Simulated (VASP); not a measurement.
A VASP calculation is set up with these files.

KPOINTS:
```
Automatic mesh
0
Monkhorst-Pack
11 10 5
0 0 0
```

### INCAR
```
SYSTEM = WC
PREC = Accurate
ENCUT = 520
EDIFF = 1E-6
NELM = 100
ALGO = Normal
LREAL = .FALSE.
LASPH = .TRUE.
ISMEAR = 1
SIGMA = 0.1
GGA = PE
LMAXMIX = 6
LWAVE = .FALSE.
LCHARG = .FALSE.
ISIF = 2
```

POSCAR:
```
WC
1
    1.4841000000    -2.5705370000     0.0000000000
    1.4841000000     2.5705370000     0.0000000000
    0.0000000000     0.0000000000     2.8968000000
W C
1 1
Direct
  0.0000000000   0.0000000000   0.0000000000
  0.3333330000   0.6666670000   0.5000000000
```

POTCAR, in this order: W_sv C (PBE.64 set). Program: vasp_std.

### Question
What happens when VASP runs on this input?

### Answer
There is a fault: the mesh has unequal divisions along equivalent axes and breaks the lattice's symmetry. It is also coarser along c, with 5 divisions against 10 in the sound run, so the changes below come from both together. The run ends without an error. Against the sound run, the energy per atom (σ→0) rises by 0.004 eV/atom; the pressure rises by 0.14 GPa.

**standard output**
```
 POSCAR found type information on POSCAR W C
 POSCAR found :  2 types and       2 ions
 Reading from existing POTCAR
 Reading from existing POTCAR
 LDA part: xc-table for (Slater+PW92), standard interpolation

 -----------------------------------------------------------------------------
|                                                                             |
|           W    W    AA    RRRRR   N    N  II  N    N   GGGG   !!!           |
|           W    W   A  A   R    R  NN   N  II  NN   N  G    G  !!!           |
|           W    W  A    A  R    R  N N  N  II  N N  N  G       !!!           |
|           W WW W  AAAAAA  RRRRR   N  N N  II  N  N N  G  GGG   !            |
|           WW  WW  A    A  R   R   N   NN  II  N   NN  G    G                |
|           W    W  A    A  R    R  N    N  II  N    N   GGGG   !!!           |
|                                                                             |
|     Your reciprocal lattice and k-lattice belong to different lattice       |
|     classes:                                                                |
|                                                                             |
|        The reciprocal lattice is hexagonal,                                 |
|        whereas your k-lattice is simple monoclinic.                         |
|                                                                             |
|     Results are often still useful ...                                      |
|                                                                             |
 -----------------------------------------------------------------------------

 POSCAR, INCAR and KPOINTS ok, starting setup
 WAVECAR not read
 entering main loop
       N       E                     dE             d eps       ncg     rms          rms(c)
DAV:   1     0.111474370832E+03    0.11147E+03   -0.97332E+03  4290   0.153E+03
DAV:   2    -0.212419828776E+02   -0.13272E+03   -0.12929E+03  4860   0.381E+02
DAV:   3    -0.254606655223E+02   -0.42187E+01   -0.41732E+01  5375   0.616E+01
DAV:   4    -0.255079967196E+02   -0.47331E-01   -0.47284E-01  4693   0.670E+00
DAV:   5    -0.255084256795E+02   -0.42896E-03   -0.42895E-03  5085   0.659E-01    0.287E+01
DAV:   6    -0.225213241472E+02    0.29871E+01   -0.10199E+01  4860   0.320E+01    0.696E+00
DAV:   7    -0.224214031141E+02    0.99921E-01   -0.49734E-01  4530   0.626E+00    0.533E+00
DAV:   8    -0.223918926095E+02    0.29511E-01   -0.92667E-02  4660   0.306E+00    0.753E-01
DAV:   9    -0.223911613519E+02    0.73126E-03   -0.31836E-03  4615   0.555E-01    0.158E-01
DAV:  10    -0.223910815311E+02    0.79821E-04   -0.31606E-04  5110   0.236E-01    0.547E-02
DAV:  11    -0.223910812900E+02    0.24104E-06   -0.11272E-05  4580   0.380E-02    0.897E-03
DAV:  12    -0.223910804517E+02    0.83832E-06   -0.33376E-06  4425   0.206E-02
   1 F= -.22391080E+02 E0= -.22391090E+02  d E =0.277098E-04
```

OUTCAR:
```
------------------------ aborting loop because EDIFF is reached ----------------------------------------
  FORCE on cell =-STRESS in cart. coord.  units (eV):
  Direction    XX          YY          ZZ          XY          YZ          ZX
  --------------------------------------------------------------------------------------
  Total       -1.9797847     -1.9797853     -2.6654718      0.0000000     -0.0000000      0.0000000
  in kB     -143.5135864   -143.5136307   -193.2186922      0.0000000     -0.0000000      0.0000000
  external PRESSURE =    -160.0819698 kB  Pullay stress =       0.0000000 kB
  volume of cell :       22.10
      direct lattice vectors                 reciprocal lattice vectors
     1.484100000 -2.570537000  0.000000000     0.336904521 -0.194511886  0.000000000
     1.484100000  2.570537000  0.000000000     0.336904521  0.194511886  0.000000000
     0.000000000  0.000000000  2.896800000     0.000000000  0.000000000  0.345208506
 POSITION                                       TOTAL-FORCE (eV/Angst)
 -----------------------------------------------------------------------------------
      0.00000      0.00000      0.00000         0.000000     -0.000000      0.000000
      1.48410      0.85685      1.44840        -0.000000      0.000000      0.000000
 -----------------------------------------------------------------------------------
    total drift:                               -0.000000     -0.000397      0.000000
  FREE ENERGIE OF THE ION-ELECTRON SYSTEM (eV)
  ---------------------------------------------------
  free  energy   TOTEN  =       -22.3910804517 eV

  energy  without entropy=      -22.3911081615  energy(sigma->0) =      -22.39108969
```
(Selected blocks of OUTCAR.)

To mend it, correct KPOINTS.
File KPOINTS:
```
Automatic mesh
0
Gamma
11 11 10
0 0 0
```
The mended run (PBE GGA, plane waves, VASP's PBE PAW potentials (set 64)) converges, and its OSZICAR ends with
```
   1 F= -.22399095E+02 E0= -.22399188E+02  d E =0.279002E-03
```

The compound is WC in the wc structure. The cell was not relaxed at this level.
